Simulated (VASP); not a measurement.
Level of theory: G0W0 on PBE orbitals, VASP's PBE PAW potentials (set 64) (plane waves; VASP).

A VASP calculation is set up with these files.

KPOINTS:
```
Automatic
0
gamma
 4 4 4
0 0 0
```

### POSCAR
```
Mg2Ge
4.5032730
  0.0000000000   0.7071068088   0.7071068088
  0.7071068088   0.0000000000   0.7071068088
  0.7071068088   0.7071068088   0.0000000000
Mg Ge
2 1
direct
  0.7500000000   0.7500000000   0.7500000000
  0.2500000000   0.2500000000   0.2500000000
  0.0000000000   0.0000000000   0.0000000000
```

INCAR:
```
SYSTEM = Mg2Ge
PREC = Normal
ENCUT = 500
ALGO = EVGW0
LREAL = .FALSE.
LASPH = .TRUE.
ISMEAR = 0
SIGMA = 0.01
GGA = PE
LWAVE = .FALSE.
LCHARG = .FALSE.
NELMGW = 1
NBANDS = 132
NOMEGA = 64
ENCUTGW = 170
NBANDSGW = 25
LSPECTRALGW = .TRUE.
```

POTCAR, in this order: Mg_sv_GW Ge_d_GW (PBE.64 set). Program: vasp_std. Read from the step before: WAVECAR, WAVEDER.

Output

OUTCAR:
```
 ion  position               nearest neighbor table
   1  0.750  0.750  0.750-   3 2.76   3 2.76   3 2.76   3 2.76
   2  0.250  0.250  0.250-   3 2.76   3 2.76   3 2.76   3 2.76
   3  0.000  0.000  0.000-   1 2.76   1 2.76   1 2.76   2 2.76   2 2.76   2 2.76   2 2.76   1 2.76
  LATTYP: Found a face centered cubic cell.
 ALAT       =     6.3685900000
 Subroutine PRICEL returns:
 Original cell was already a primitive cell.
 Subroutine GETGRP returns: Found 48 space group operations
The static configuration has the point symmetry O_h .
The dynamic configuration has the point symmetry O_h .
 Subroutine INISYM returns: Found 48 space group operations
 Subroutine IBZKPT returns following result:
 Found      8 irreducible k-points:

 Following reciprocal coordinates:
            Coordinates               Weight
  0.000000  0.000000  0.000000      1.000000
  0.250000  0.000000  0.000000      8.000000
  0.500000  0.000000  0.000000      4.000000
  0.250000  0.250000  0.000000      6.000000
  0.500000  0.250000  0.000000     24.000000
 -0.250000  0.250000  0.000000     12.000000
  0.500000  0.500000  0.000000      3.000000
 -0.250000  0.500000  0.250000      6.000000
 Subroutine IBZKPT_HF returns following result:
   k-points           NKPTS =      8   k-points in BZ     NKDIM =     64   number of bands    NBANDS=    132
   number of dos      NEDOS =    301   number of ions     NIONS =      3
   total plane-waves  NPLWV =  21952
   dimension x,y,z NGX =    28 NGY =   28 NGZ =   28
   dimension x,y,z NGXF=    56 NGYF=   56 NGZF=   56
   ions per type =               2   1
   PREC   = normal    normal or accurate (medium, high low for compatibility)
   ISTART =      1    job   : 0-new  1-cont  2-samecut
   ICHARG =      0    charge: 1-file 2-atom 10-const
   ISPIN  =      1    spin polarized calculation?
   LNONCOLLINEAR =      F non collinear calculations
   LSORBIT =      F    spin-orbit coupling
   INIWAV =      1    electr: 0-lowe 1-rand  2-diag
   ENCUT  =  500.0 eV  36.75 Ry    6.06 a.u.   8.21  8.21  8.21*2*pi/ulx,y,z
   NELM   =     60;   NELMIN=  2; NELMDL=  0     # of ELM steps
   EDIFF  = 0.1E-03   stopping-criterion for ELM
   LREAL  =      F    real-space projection
   NLSPLINE    = F    spline interpolate recip. space projectors
   LMAXMIX     =    2 max onsite mixed and CHGCAR
   VOSKOWN=      0    Vosko Wilk Nusair interpolation
   EDIFFG = 0.1E-02   stopping-criterion for IOM
   NSW    =      0    number of steps for IOM
   NBLOCK =      1;   KBLOCK =      1    inner block; outer block
   IBRION =     -1    ionic relax: 0-MD 1-quasi-New 2-CG
   NFREE  =      0    steps in history (QN), initial steepest desc. (CG)
   ISIF   =      0    stress and relaxation
   ISYM   =      3    0-nonsym 1-usesym 2-fastsym
   TEIN   =    0.0    initial temperature
   TEBEG  =    0.0;   TEEND  =   0.0 temperature during run
   SMASS  =  -3.00    Nose mass-parameter (am)
   PSTRESS=    0.0 pullay stress
   NELECT =      34.0000    total number of electrons
   EFERMI =   0.00;   METHOD = LEGACY
   ISMEAR =     0;   SIGMA  =   0.01  broadening in eV -4-tet -1-fermi 0-gaus
   IALGO  =     38    algorithm
   LDIAG  =      T    sub-space diagonalisation (order eigenvalues)
   IMIX   =      4    mixing-type and parameters
     AMIX     =   0.40;   BMIX     =  1.00
     AMIX_MAG =   1.60;   BMIX_MAG =  1.00
     AMIN     =   0.10
   GGA     = PE    functional components
   VOSKOWN =     0    Vosko Wilk Nusair interpolation
   LHFCALC =     T    Hartree Fock is set to
   NKREDX  =     1    reduce k-point grid by
   AEXX    =    1.0000 exact exchange contribution
   HFSCREEN=    0.0000 screening length (either q_TF or 0.3 A-1)
   HFRCUT  =    0.0000 spherical cutoff for potential kernel
   AGGAX   =    0.0000 GGA exchange part
   ALDAC   =    0.0000 LDA correlation
...
```

### OSZICAR
```
energies w=
    0.000    0.000    0.818    0.000    1.634    0.000    2.446    0.000
    3.254    0.000    4.055    0.000    4.848    0.000    5.633    0.000
    6.409    0.000    7.174    0.000    7.929    0.000    8.674    0.000
    9.409    0.000   10.135    0.000   10.851    0.000   11.559    0.000
   12.260    0.000   12.953    0.000   13.642    0.000   14.325    0.000
   15.006    0.000   15.684    0.000   16.362    0.000   17.041    0.000
   17.722    0.000   18.406    0.000   19.097    0.000   19.795    0.000
   20.502    0.000   21.220    0.000   21.952    0.000   22.700    0.000
   23.466    0.000   24.254    0.000   25.066    0.000   25.907    0.000
   26.778    0.000   27.687    0.000   28.636    0.000   29.632    0.000
   30.680    0.000   31.790    0.000   32.967    0.000   34.224    0.000
   35.570    0.000   37.019    0.000   38.589    0.000   40.297    0.000
   42.167    0.000   44.228    0.000   46.515    0.000   49.071    0.000
   51.951    0.000   55.225    0.000   58.986    0.000   63.352    0.000
   68.489    0.000   74.621    0.000   82.070    0.000   91.307    0.000
  103.062    0.000  118.509    0.000  139.687    0.000  170.466    0.000
NQ=   1    0.0000    0.0000    0.0000,
 performed        303000 updates of chi_q(r,r)
NQ=   2    0.2500    0.0000    0.0000,
 performed        843000 updates of chi_q(r,r)
NQ=   3    0.5000    0.0000    0.0000,
 performed       1264000 updates of chi_q(r,r)
NQ=   4    0.2500    0.2500    0.0000,
 performed       1758000 updates of chi_q(r,r)
NQ=   5    0.5000    0.2500    0.0000,
 performed       2404000 updates of chi_q(r,r)
NQ=   6   -0.2500    0.2500    0.0000,
 performed       2984000 updates of chi_q(r,r)
NQ=   7    0.5000    0.5000    0.0000,
 performed       3379000 updates of chi_q(r,r)
NQ=   8   -0.2500    0.5000    0.2500,
 performed       3880000 updates of chi_q(r,r)
 resolving degeneracies of screened two electron integrals
```

### OUTCAR
```


 k-point   1 :       0.0000    0.0000    0.0000
  band No.  KS-energies  QP-energies   sigma(KS)   V_xc(KS)     V^pw_x(r,r')   Z            occupation Imag(sigma)

      1     -72.9163     -82.3978     -47.5387     -33.7321     -56.4899       0.6867       2.0000       0.8916
      2     -72.9163     -82.3978     -47.5387     -33.7321     -56.4899       0.6867       2.0000       0.8916
      3     -39.6821     -44.8987     -40.6244     -33.0870     -48.5829       0.6921       2.0000       0.6273
      4     -39.6821     -44.8987     -40.6244     -33.0870     -48.5829       0.6921       2.0000       0.6273
      5     -39.6821     -44.8987     -40.6244     -33.0870     -48.5829       0.6921       2.0000       0.6273
      6     -39.6680     -44.9439     -40.6585     -33.1190     -48.6177       0.6998       2.0000       0.6248
      7     -39.6680     -44.9439     -40.6585     -33.1190     -48.6177       0.6998       2.0000       0.6248
      8     -39.6680     -44.9439     -40.6585     -33.1190     -48.6177       0.6998       2.0000       0.6248
      9     -20.4216     -23.4864     -27.7814     -23.1098     -38.0801       0.6561       2.0000       0.7731
     10     -20.4216     -23.4864     -27.7814     -23.1098     -38.0801       0.6561       2.0000       0.7731
     11     -20.4216     -23.4864     -27.7814     -23.1098     -38.0801       0.6561       2.0000       0.7731
     12     -20.4037     -23.4673     -27.7916     -23.1200     -38.1094       0.6558       2.0000       0.7669
     13     -20.4037     -23.4673     -27.7916     -23.1200     -38.1094       0.6558       2.0000       0.7669
     14      -6.5434      -7.1630     -11.3440     -10.4652     -16.4794       0.7051       2.0000       1.5022
     15       3.2332       2.8030     -11.0473     -10.4829     -11.7935       0.7622       2.0000       0.1799
     16       3.2332       2.8030     -11.0473     -10.4829     -11.7935       0.7622       2.0000       0.1799
     17       3.2332       2.8030     -11.0473     -10.4829     -11.7935       0.7622       2.0000       0.1799
     18       4.3077       4.6775      -9.4866      -9.9678      -5.8698       0.7686       0.0000      -0.2691
     19       6.0399       6.2250      -9.4007      -9.6442      -5.6156       0.7599       0.0000      -0.3326
     20       6.0399       6.2250      -9.4007      -9.6442      -5.6156       0.7599       0.0000      -0.3326
     21       6.0399       6.2250      -9.4007      -9.6442      -5.6156       0.7599       0.0000      -0.3326
     22       9.3162       9.4989      -8.4571      -8.6977      -3.8519       0.7599       0.0000      -0.5358
     23       9.3162       9.4989      -8.4571      -8.6977      -3.8519       0.7599       0.0000      -0.5358
     24       9.3956       9.7803     -10.0496     -10.5577      -4.8327       0.7572       0.0000      -0.6446
     25      10.2957      10.3152      -8.2084      -8.2340      -2.9103       0.7635       0.0000      -0.8207

 k-point   2 :       0.2500    0.0000    0.0000
  band No.  KS-energies  QP-energies   sigma(KS)   V_xc(KS)     V^pw_x(r,r')   Z            occupation Imag(sigma)

      1     -72.9181     -82.3055     -47.5378     -33.7307     -56.4888       0.6799       2.0000       0.8914
      2     -72.9152     -82.4406     -47.5397     -33.7341     -56.4915       0.6900       2.0000       0.8920
      3     -39.6801     -44.9238     -40.6298     -33.0914     -48.5883       0.6956       2.0000       0.6269
      4     -39.6801     -44.9238     -40.6298     -33.0914     -48.5883       0.6956       2.0000       0.6269
      5     -39.6801     -44.9238     -40.6298     -33.0914     -48.5883       0.6956       2.0000       0.6269
      6     -39.6702     -44.9282     -40.6538     -33.1141     -48.6129       0.6974       2.0000       0.6252
      7     -39.6702     -44.9282     -40.6538     -33.1141     -48.6129       0.6974       2.0000       0.6252
      8     -39.6702     -44.9282     -40.6538     -33.1141     -48.6129       0.6974       2.0000       0.6252
      9     -20.4213     -23.4948     -27.7818     -23.1107     -38.0811       0.6580       2.0000       0.7719
     10     -20.4213     -23.4948     -27.7818     -23.1107     -38.0811       0.6580       2.0000       0.7719
     11     -20.4213     -23.4948     -27.7818     -23.1107     -38.0811       0.6580       2.0000       0.7719
     12     -20.4035     -23.4904     -27.7912     -23.1199     -38.1092       0.6608       2.0000       0.7666
     13     -20.4035     -23.4904     -27.7912     -23.1199     -38.1092       0.6608       2.0000       0.7666
     14      -6.0426      -6.6241     -11.4784     -10.6553     -16.4172       0.7065       2.0000       1.3893
     15       0.2091      -0.2807     -10.4983      -9.8383     -12.2092       0.7422       2.0000       0.3649
     16       2.7834       2.3425     -11.0004     -10.4200     -11.8586       0.7597       2.0000       0.1949
     17       2.7834       2.3425     -11.0004     -10.4200     -11.8586       0.7597       2.0000       0.1949
     18       4.6426       4.9182      -9.5804      -9.9403      -5.9644       0.7659       0.0000      -0.2785
     19       6.4726       6.6437      -9.1217      -9.3469      -5.1711       0.7596       0.0000      -0.3620
     20       6.4726       6.6437      -9.1217      -9.3469      -5.1711       0.7596       0.0000      -0.3620
     21       8.0383       8.2808      -9.4873      -9.8070      -5.0918       0.7583       0.0000      -0.4665
     22       8.4879       8.6519      -8.5335      -8.7492      -3.9850       0.7606       0.0000      -0.5201
     23       8.4879       8.6519      -8.5335      -8.7492      -3.9850       0.7606       0.0000      -0.5201
     24       9.1254       9.3285      -8.4529      -8.7196      -3.4764       0.7619       0.0000      -0.6247
     25      12.3173      12.7118      -9.6687     -10.1909      -4.1707       0.7553       0.0000      -0.8780

 k-point   3 :       0.5000    0.0000    0.0000
  band No.  KS-energies  QP-energies   sigma(KS)   V_xc(KS)     V^pw_x(r,r')   Z            occupation Imag(sigma)

      1     -72.9177     -82.3048     -47.5389     -33.7332     -56.4909       0.6799       2.0000       0.8918
      2     -72.9177     -82.3048     -47.5389     -33.7332     -56.4909       0.6799       2.0000       0.8918
      3     -39.6752     -44.9163     -40.6421     -33.1025     -48.6008       0.6951       2.0000       0.6260
      4     -39.6752     -44.9163     -40.6421     -33.1025     -48.6008       0.6951       2.0000       0.6260
      5     -39.6752     -44.9163     -40.6421     -33.1025     -48.6008       0.6951       2.0000       0.6260
      6     -39.6752     -44.9163     -40.6421     -33.1025     -48.6008       0.6951       2.0000       0.6260
      7     -39.6752     -44.9163     -40.6421     -33.1025     -48.6008       0.6951       2.0000       0.6260
      8     -39.6752     -44.9163     -40.6421     -33.1025     -48.6008       0.6951       2.0000       0.6260
      9     -20.4212     -23.4955     -27.7822     -23.1118     -38.0822       0.6582       2.0000       0.7709
     10     -20.4212     -23.4955     -27.7822     -23.1118     -38.0822       0.6582       2.0000       0.7709
     11     -20.4212     -23.4955     -27.7822     -23.1118     -38.0822       0.6582       2.0000       0.7709
     12     -20.4036     -23.4694     -27.7913     -23.1207     -38.1097       0.6564       2.0000       0.7664
     13     -20.4036     -23.4694     -27.7913     -23.1207     -38.1097       0.6564       2.0000       0.7664
     14      -5.2817      -5.7915     -11.8470     -11.1248     -16.4806       0.7059       2.0000       1.2114
     15      -1.6660      -2.2895     -10.1247      -9.2745     -12.8084       0.7334       2.0000       0.6253
     16       2.4918       2.0312     -11.0423     -10.4326     -12.0425       0.7555       2.0000       0.2139
     17       2.4918       2.0312     -11.0423     -10.4326     -12.0425       0.7555       2.0000       0.2139
     18       4.2444       4.5200      -9.7038     -10.0636      -6.1812       0.7660       0.0000      -0.2604
     19       5.9650       6.1035      -8.6868      -8.8682      -4.8316       0.7630       0.0000      -0.3404
     20       5.9650       6.1035      -8.6868      -8.8682      -4.8316       0.7630       0.0000      -0.3404
     21       8.0477       8.0972      -7.6291      -7.6942      -2.9001       0.7616       0.0000      -0.5501
     22      11.2845      11.5134      -8.8405      -9.1434      -3.4264       0.7557       0.0000      -0.8577
     23      11.2845      11.5134      -8.8405      -9.1434      -3.4264       0.7557       0.0000      -0.8577
     24      11.6369      12.0615     -10.3160     -10.8823      -4.8759       0.7498       0.0000      -0.8222
     25      12.0764      12.3396      -8.8664      -9.2121      -3.8109       0.7615       0.0000      -0.7774

 k-point   4 :       0.2500    0.2500    0.0000
  band No.  KS-energies  QP-energies   sigma(KS)   V_xc(KS)     V^pw_x(r,r')   Z            occupation Imag(sigma)

      1     -72.9175     -82.3266     -47.5377     -33.7304     -56.4885       0.6815       2.0000       0.8913
      2     -72.9155     -82.3976     -47.5397     -33.7341     -56.4915       0.6868       2.0000       0.8919
      3     -39.6830     -44.8986     -40.6237     -33.0847     -48.5821       0.6918       2.0000       0.6274
      4     -39.6830     -44.8986     -40.6237     -33.0847     -48.5821       0.6918       2.0000       0.6274
      5     -39.6769     -44.9148     -40.6389     -33.0981     -48.5972       0.6946       2.0000       0.6263
      6     -39.6736     -44.9296     -40.6446     -33.1066     -48.6036       0.6973       2.0000       0.6258
      7     -39.6673     -44.9475     -40.6602     -33.1209     -48.6196       0.7004       2.0000       0.6247
      8     -39.6673     -44.9475     -40.6602     -33.1209     -48.6196       0.7004       2.0000       0.6247
      9     -20.4211     -23.5045     -27.7820     -23.1107     -38.0813       0.6601       2.0000       0.7714
     10     -20.4211     -23.5045     -27.7820     -23.1107     -38.0813       0.6601       2.0000       0.7714
     11     -20.4211     -23.5045     -27.7820     -23.1107     -38.0813       0.6601       2.0000       0.7714
     12     -20.4036     -23.4788     -27.7910     -23.1200     -38.1092       0.6584       2.0000       0.7667
     13     -20.4036     -23.4788     -27.7910     -23.1200     -38.1092       0.6584       2.0000       0.7667
     14      -5.8718      -6.4417     -11.5224     -10.7181     -16.3918       0.7085       2.0000       1.3502
     15       0.4935       0.0553     -10.7321     -10.1448     -12.2507       0.7460       2.0000       0.3313
     16       1.9279       1.4460     -10.7535     -10.1138     -11.9031       0.7533       2.0000       0.2394
     17       1.9279       1.4460     -10.7535     -10.1138     -11.9031       0.7533       2.0000       0.2394
     18       4.5856       4.7558      -9.4489      -9.6714      -5.9021       0.7651       0.0000      -0.2753
...
```
(Selected blocks of OUTCAR.)

The mesh is coarse and the basis finite, so the quasiparticle values are not converged. VASP warned that its frequency grid is unfit for quasiparticle energies.

The structure comes from a computed database's Mg2Ge entry (Fm-3m); how it stands against other phases isn't given here. The cell was not relaxed at this level. The k-mesh is coarse (spacing up to 0.43 per Å, 2π included), so the numbers may not be converged in it.
